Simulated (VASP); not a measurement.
# BIr (Pm-3m) in VASP: further runs

BIr is run at these levels: PBE; tasks: single point, relaxation of cell and atoms.

Everything below comes from runs of VASP 6.6.1. Logs are shortened: lines on timing, memory, paths and dates and some standing lists are left out, and cuts for length are marked.

### Step 1. The cell of the first run

Symmetry: Pm-3m, No. 221, cubic system. Conventional cell: a = 2.751 Å, b = 2.751 Å, c = 2.751 Å, α = 90.00°, β = 90.00°, γ = 90.00°. B (site symmetry m-3m) has 8 Ir at 2.38 Å and 6 B at 2.75 Å within 3.1 Å. Within 3.1 Å of Ir (site symmetry m-3m) lie 8 B at 2.38 Å and 6 Ir at 2.75 Å.

### Step 2. Single point, PBE

Input file INCAR:

```
PREC = Accurate ; ENCUT = 500
EDIFF = 1E-6 ; ISMEAR = 0
SIGMA = 0.1 ; LREAL = F
LASPH = T ; NELM = 120
ALGO = Normal ; ISIF = 2
LWAVE = F ; LCHARG = T
GGA = PE ; LELF = T
LVHAR = T ; NBANDS = 13
GGA_COMPAT = F
```

Input file KPOINTS:

```
Automatic mesh
0
Gamma
  6 6 6
```

Input file POSCAR:

```
BIr
1.0
    2.7512237400      0.0000000000      0.0000000000
    0.0000000000      2.7512237400      0.0000000000
    0.0000000000      0.0000000000      2.7512237400
B Ir
1 1
Direct
    0.5000000000      0.5000000000      0.5000000000
    0.0000000000      0.0000000000      0.0000000000
```

Potentials or basis: VASP PAW PBE potentials, release 64 (B, Ir).

Started as:

```console
cat potpaw_PBE.64/B/POTCAR potpaw_PBE.64/Ir/POTCAR > POTCAR
mpirun -np 1 vasp_std > vasp.out
```

OUTCAR:

```text
PREC = Accurate
   ENCUT = 500
   EDIFF = 1E-6
   ISMEAR = 0
   LREAL = F
   LASPH = T
   NELM = 120
   ISIF = 2
   GGA = PE

 ion  position               nearest neighbor table
   1  0.500  0.500  0.500-   2 2.38   2 2.38   2 2.38   2 2.38   2 2.38   2 2.38   2 2.38   2 2.38

   2  0.000  0.000  0.000-   1 2.38   1 2.38   1 2.38   1 2.38   1 2.38   1 2.38   1 2.38   1 2.38

  LATTYP: Found a simple cubic cell.
 ALAT       =     2.7512237400

  Lattice vectors:

 A1 = (   2.7512237400,   0.0000000000,   0.0000000000)
 A2 = (   0.0000000000,   2.7512237400,   0.0000000000)
 A3 = (   0.0000000000,   0.0000000000,   2.7512237400)

Analysis of symmetry for initial positions (statically):
=====================================================================
 Subroutine PRICEL returns:
 Original cell was already a primitive cell.

 Routine SETGRP: Setting up the symmetry group for a
 simple cubic supercell.

 Subroutine GETGRP returns: Found 48 space group operations
 (whereof 48 operations were pure point group operations)
 out of a pool of 48 trial point group operations.

The static configuration has the point symmetry O_h .

Analysis of symmetry for dynamics (positions and initial velocities):
=====================================================================
 Subroutine PRICEL returns:
 Original cell was already a primitive cell.

 Routine SETGRP: Setting up the symmetry group for a
 simple cubic supercell.

 Subroutine GETGRP returns: Found 48 space group operations
 (whereof 48 operations were pure point group operations)
 out of a pool of 48 trial point group operations.

The dynamic configuration has the point symmetry O_h .

 Subroutine INISYM returns: Found 48 space group operations
 (whereof 48 operations are pure point group operations),
 and found     1 'primitive' translations

----------------------------------------------------------------------------------------

                                     Primitive cell

  volume of cell :      20.8247

  direct lattice vectors                    reciprocal lattice vectors
     2.751223740  0.000000000  0.000000000     0.363474619  0.000000000  0.000000000
     0.000000000  2.751223740  0.000000000     0.000000000  0.363474619  0.000000000
     0.000000000  0.000000000  2.751223740     0.000000000  0.000000000  0.363474619

  length of vectors
     2.751223740  2.751223740  2.751223740     0.363474619  0.363474619  0.363474619

  position of ions in fractional coordinates (direct lattice)
     0.500000000  0.500000000  0.500000000
     0.000000000  0.000000000  0.000000000

  ion indices of the primitive-cell ions
   primitive index   ion index
                 1           1
                 2           2

----------------------------------------------------------------------------------------

 KPOINTS: Automatic mesh

Automatic generation of k-mesh.
 Grid dimensions read from file:
 generate k-points for:    6    6    6

 Generating k-lattice:

  Cartesian coordinates                     Fractional coordinates (reciprocal lattice)
     0.060579103  0.000000000  0.000000000     0.166666667  0.000000000  0.000000000
     0.000000000  0.060579103  0.000000000     0.000000000  0.166666667  0.000000000
     0.000000000  0.000000000  0.060579103     0.000000000  0.000000000  0.166666667

  Length of vectors
     0.060579103  0.060579103  0.060579103

  Shift w.r.t. Gamma in fractional coordinates (k-lattice)
     0.000000000  0.000000000  0.000000000

 Subroutine IBZKPT returns following result:
 ===========================================

 Found     20 irreducible k-points:

 Following reciprocal coordinates:
            Coordinates               Weight
  0.000000  0.000000  0.000000      1.000000
  0.166667  0.000000  0.000000      6.000000
  0.333333  0.000000  0.000000      6.000000
  0.500000  0.000000  0.000000      3.000000
  0.166667  0.166667  0.000000     12.000000
  0.333333  0.166667  0.000000     24.000000
[... 12 lines left out ...]
  0.500000  0.500000  0.333333      6.000000
  0.500000  0.500000  0.500000      1.000000
   k-points           NKPTS =     20   k-points in BZ     NKDIM =     20   number of bands    NBANDS=     13
   number of dos      NEDOS =    301   number of ions     NIONS =      2
   total plane-waves  NPLWV =   8000
   dimension x,y,z NGX =    20 NGY =   20 NGZ =   20
   dimension x,y,z NGXF=    40 NGYF=   40 NGZF=   40
   ions per type =               1   1
   NGX,Y,Z   is equivalent  to a cutoff of  12.09, 12.09, 12.09 a.u.
   NGXF,Y,Z  is equivalent  to a cutoff of  24.17, 24.17, 24.17 a.u.
 SYSTEM =  unknown system
   PREC   = accura    normal or accurate (medium, high low for compatibility)
   ISTART =      0    job   : 0-new  1-cont  2-samecut
   ICHARG =      2    charge: 1-file 2-atom 10-const
   ISPIN  =      1    spin polarized calculation?
   LNONCOLLINEAR =      F non collinear calculations
   LSORBIT =      F    spin-orbit coupling
   LASPH  =      T    aspherical Exc in radial PAW
   ENCUT  =  500.0 eV  36.75 Ry    6.06 a.u.   5.02  5.02  5.02*2*pi/ulx,y,z
   NELM   =    120;   NELMIN=  2; NELMDL= -5     # of ELM steps
   EDIFF  = 0.1E-05   stopping-criterion for ELM
   LREAL  =      F    real-space projection
   EDIFFG = 0.1E-04   stopping-criterion for IOM
   NSW    =      0    number of steps for IOM
   IBRION =     -1    ionic relax: 0-MD 1-quasi-New 2-CG
   NFREE  =      0    steps in history (QN), initial steepest desc. (CG)
   ISIF   =      2    stress and relaxation
   ISYM   =      2    0-nonsym 1-usesym 2-fastsym
   POTIM  = 0.5000    time-step for ionic-motion
   TEBEG  =    0.0;   TEEND  =   0.0 temperature during run
   PSTRESS=    0.0 pullay stress
   NELECT =      12.0000    total number of electrons
   NUPDOWN=      -1.0000    fix difference up-down
   EMIN   =  10.00;   EMAX   =-10.00  energy-range for DOS
   EFERMI =   0.00;   METHOD = LEGACY
   ISMEAR =     0;   SIGMA  =   0.10  broadening in eV -4-tet -1-fermi 0-gaus
   EFERMI_NEDOS =   21; number of points for ismear=-14 and -15
   IALGO  =     38    algorithm
   IMIX   =      4    mixing-type and parameters
     AMIX     =   0.40;   BMIX     =  1.00
     AMIX_MAG =   1.60;   BMIX_MAG =  1.00
  volume/ion in A,a.u.               =      10.41        70.27
  Fermi-wavevector in a.u.,A,eV,Ry     =   1.362310  2.574393 25.250903  1.855889
  Thomas-Fermi vector in A             =   2.488811
   LORBIT       =      0    0 simple, 1 ext, 2 COOP (PROOUT), +10 PAW based schemes
   GGA     = PE    functional components
   LHFCALC =     F    Hartree Fock is set to
   AEXX    =    0.0000 exact exchange contribution
   IVDW    =     0    specifies the selected vdW correction
   LEPSILON=     F    determine dielectric tensor
   LRPA    =     F    only Hartree local field effects (RPA)
 non-spin polarized calculation
 Gauss-broadening in eV      SIGMA  =   0.10
  energy-cutoff  :      500.00
  volume of cell :       20.82
 maximum number of plane-waves:       552
   NGX = 11   NGY = 11   NGZ = 11

 number of electron      12.0000000 magnetization

 Free energy of the ion-electron system (eV)
  ---------------------------------------------------
  ext. energy  EPLUGINS =         0.00000000
  ---------------------------------------------------
  free energy    TOTEN  =       -15.28912489 eV

  energy without entropy =      -15.28676055  energy(sigma->0) =      -15.28794272

 E-fermi :  10.7223     XC(G=0): -13.5122

 val. band max:       10.4991493001   @ k =   0.3333   0.0000   0.0000
 cond. band min:      10.7925343872   @ k =   0.3333   0.3333   0.3333
 fundamental gap:      0.2933850871
 Fermi energy:        10.7222948344

 k-point     1 :       0.0000    0.0000    0.0000
  band No.  band energies     occupation
      1      -3.7651      2.00000
      2       3.5901      2.00000
      3       3.5901      2.00000
      4       9.1190      2.00000
      5       9.1190      2.00000
      6       9.1190      2.00000
      7      11.9196      0.00000
      8      11.9196      0.00000
      9      11.9196      0.00000
     10      20.2130      0.00000
     11      25.8110      0.00000
     12      25.8110      0.00000
     13      32.9532      0.00000

 k-point     2 :       0.1667    0.0000    0.0000
  band No.  band energies     occupation
      1      -3.1442      2.00000
      2       3.7685      2.00000
      3       3.7883      2.00000
      4       7.8042      2.00000
      5       7.8042      2.00000
      6       9.1911      2.00000
      7      10.8339      0.11439
      8      13.5594      0.00000
      9      13.5594      0.00000
     10      20.8759      0.00000
     11      23.8117      0.00000
     12      26.9898      0.00000
     13      30.4129      0.00000

 k-point     3 :       0.3333    0.0000    0.0000
  band No.  band energies     occupation
      1      -1.4867      2.00000
      2       3.1153      2.00000
      3       4.1547      2.00000
      4       6.3418      2.00000
      5       6.3418      2.00000
      6       9.3391      2.00000
      7      10.4991      1.99840
      8      15.9883      0.00000
      9      15.9883      0.00000
     10      21.2006      0.00000
     11      21.4833      0.00000
     12      25.8682      0.00000
     13      26.4625      0.00000

 k-point     4 :       0.5000    0.0000    0.0000
  band No.  band energies     occupation
      1       0.3927      2.00000
      2       1.3295      2.00000
      3       4.3652      2.00000
      4       5.7990      2.00000
      5       5.7990      2.00000
      6       9.4151      2.00000
      7      11.3337      0.00000
      8      17.3613      0.00000
      9      17.3613      0.00000
     10      20.1619      0.00000
     11      22.3331      0.00000
     12      22.8823      0.00000
     13      24.5264      0.00000

 k-point     5 :       0.1667    0.1667    0.0000
  band No.  band energies     occupation
      1      -2.5478      2.00000
      2       3.8711      2.00000
      3       4.1304      2.00000
      4       6.6532      2.00000
      5       7.5889      2.00000
      6       8.6044      2.00000
      7      11.5367      0.00000
      8      12.9724      0.00000
      9      14.5673      0.00000
     10      21.1184      0.00000
     11      24.5602      0.00000
     12      26.6980      0.00000
     13      28.2989      0.00000
[... 193 lines left out ...]
 k-point    18 :       0.5000    0.3333    0.3333
  band No.  band energies     occupation
      1       1.1633      2.00000
      2       2.5890      2.00000
      3       2.7570      2.00000
      4       8.1629      2.00000
      5       8.5490      2.00000
      6       9.6615      2.00000
      7      11.4838      0.00000
      8      12.2647      0.00000
      9      16.8153      0.00000
     10      18.3844      0.00000
     11      19.4507      0.00000
     12      20.9841      0.00000
     13      28.1201      0.00000

 k-point    19 :       0.5000    0.5000    0.3333
  band No.  band energies     occupation
      1       1.2407      2.00000
      2       2.3931      2.00000
      3       2.3931      2.00000
      4       8.5150      2.00000
      5       8.5835      2.00000
      6      11.0622      0.00000
      7      12.7641      0.00000
      8      12.7641      0.00000
      9      15.8777      0.00000
     10      16.7656      0.00000
     11      19.8051      0.00000
     12      19.8051      0.00000
     13      25.4111      0.00000

 k-point    20 :       0.5000    0.5000    0.5000
  band No.  band energies     occupation
      1       1.8158      2.00000
      2       1.8158      2.00000
      3       1.8158      2.00000
      4       7.3354      2.00000
      5      11.0994      0.00000
      6      11.0994      0.00000
      7      15.4985      0.00000
      8      15.4985      0.00000
      9      15.4985      0.00000
     10      16.9555      0.00000
     11      16.9555      0.00000
     12      16.9555      0.00000
     13      21.9427      0.00000

------------------------ aborting loop because EDIFF is reached ----------------------------------------

  FORCE on cell =-STRESS in cart. coord.  units (eV):
  Direction    XX          YY          ZZ          XY          YZ          ZX
  --------------------------------------------------------------------------------------
  -------------------------------------------------------------------------------------
  Total       -0.6677181     -0.6677181     -0.6677181      0.0000000      0.0000000      0.0000000
  in kB      -51.3719468    -51.3719468    -51.3719468      0.0000000      0.0000000      0.0000000
  external PRESSURE =     -51.3719468 kB  Pullay stress =       0.0000000 kB

 VOLUME and BASIS-vectors are now :
 -----------------------------------------------------------------------------
  energy-cutoff  :      500.00
  volume of cell :       20.82
      direct lattice vectors                 reciprocal lattice vectors
     2.751223740  0.000000000  0.000000000     0.363474619  0.000000000  0.000000000
     0.000000000  2.751223740  0.000000000     0.000000000  0.363474619  0.000000000
     0.000000000  0.000000000  2.751223740     0.000000000  0.000000000  0.363474619

 POSITION                                       TOTAL-FORCE (eV/Angst)
 -----------------------------------------------------------------------------------
      1.37561      1.37561      1.37561         0.000000      0.000000      0.000000
      0.00000      0.00000      0.00000         0.000000      0.000000      0.000000
 -----------------------------------------------------------------------------------
    total drift:                               -0.000000      0.000000      0.000000

  FREE ENERGIE OF THE ION-ELECTRON SYSTEM (eV)
  ---------------------------------------------------
  free  energy   TOTEN  =       -15.2891248911 eV

  energy  without entropy=      -15.2867605522  energy(sigma->0) =      -15.28794272
```

Wall time 4.7 s (1 thread of Intel Xeon 6975P-C, shared host); peak memory 0.13 GiB.

What came out:

- Free energy: -15.2891 eV
- Pressure: -5.1 GPa
- Band gap on the k mesh: zero (band 6 reaches 11.10 eV, above the bottom of band 7 at 10.50 eV)

Caveat: the k points lie up to 0.38 Å⁻¹ apart; spin-orbit coupling is left out, which moves the levels of the heavy elements.

(Part 1 of 3 ends here.)
